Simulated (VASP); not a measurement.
Method: PBE GGA, VASP's PBE PAW potentials (set 64) (plane waves; VASP).

Input for VASP

POSCAR:
```
MoSe2
1.0
  3.3161918645   0.0000000000   0.0000000000
 -1.6580959323   2.8719062657   0.0000000000
  0.0000000000   0.0000000000  15.3559656490
Mo Se
2 4
Cartesian
  0.0000000000   0.0000000000   3.8389914122
  0.0000000000   0.0000000000  11.5169742368
 -0.0000016581   1.9146051344   5.5094966832
  1.6580975903   0.9573011313   9.8464689658
  1.6580975903   0.9573011313  13.1874795077
 -0.0000016581   1.9146051344   2.1684861413
```

### INCAR
```
ALGO = Normal
EDIFF = 1E-6
EDIFFG = -0.02
ENCUT = 480
GGA = PE
IBRION = 2
ISIF = 3
ISMEAR = 0
LASPH = T
LCHARG = F
LMAXMIX = 4
LREAL = F
LWAVE = F
NELM = 100
NSW = 60
PREC = Accurate
SIGMA = 0.05
SYSTEM = MoSe2
```

### KPOINTS
```
kpoints
0
Gamma
 7 7 2
0 0 0
```

POTCAR, in this order: Mo Se (PBE.64 set). Program: vasp_std.

Without a dispersion term in the relaxation, distances and binding between the weakly bound layers, chains or molecules are unreliable, and so is what depends on them.

Predict the energy per atom (σ→0).

energy per atom (σ→0): -6.660 eV/atom

**OSZICAR**
```
...
DAV:   9    -0.399594216205E+02    0.20946E-02   -0.16178E-01  1020   0.210E+00    0.509E-01
DAV:  10    -0.399577153883E+02    0.17062E-02   -0.18073E-02  1004   0.687E-01    0.144E-01
DAV:  11    -0.399582392485E+02   -0.52386E-03   -0.13029E-03   896   0.232E-01    0.616E-02
DAV:  12    -0.399583467340E+02   -0.10749E-03   -0.13542E-04   870   0.655E-02    0.264E-02
DAV:  13    -0.399583923455E+02   -0.45611E-04   -0.90702E-05   836   0.556E-02    0.217E-02
DAV:  14    -0.399583913855E+02    0.96001E-06   -0.26619E-05  1068   0.255E-02    0.256E-03
DAV:  15    -0.399583917985E+02   -0.41304E-06   -0.14051E-06   634   0.818E-03
   1 F= -.39958392E+02 E0= -.39958392E+02  d E =-.399584E+02
```

The structure comes from a computed database's MoSe2 entry (P6_3/mmc); how it stands against other phases isn't given here. It was relaxed first, which changed the volume by +10 %. The start is the result of an earlier pass.
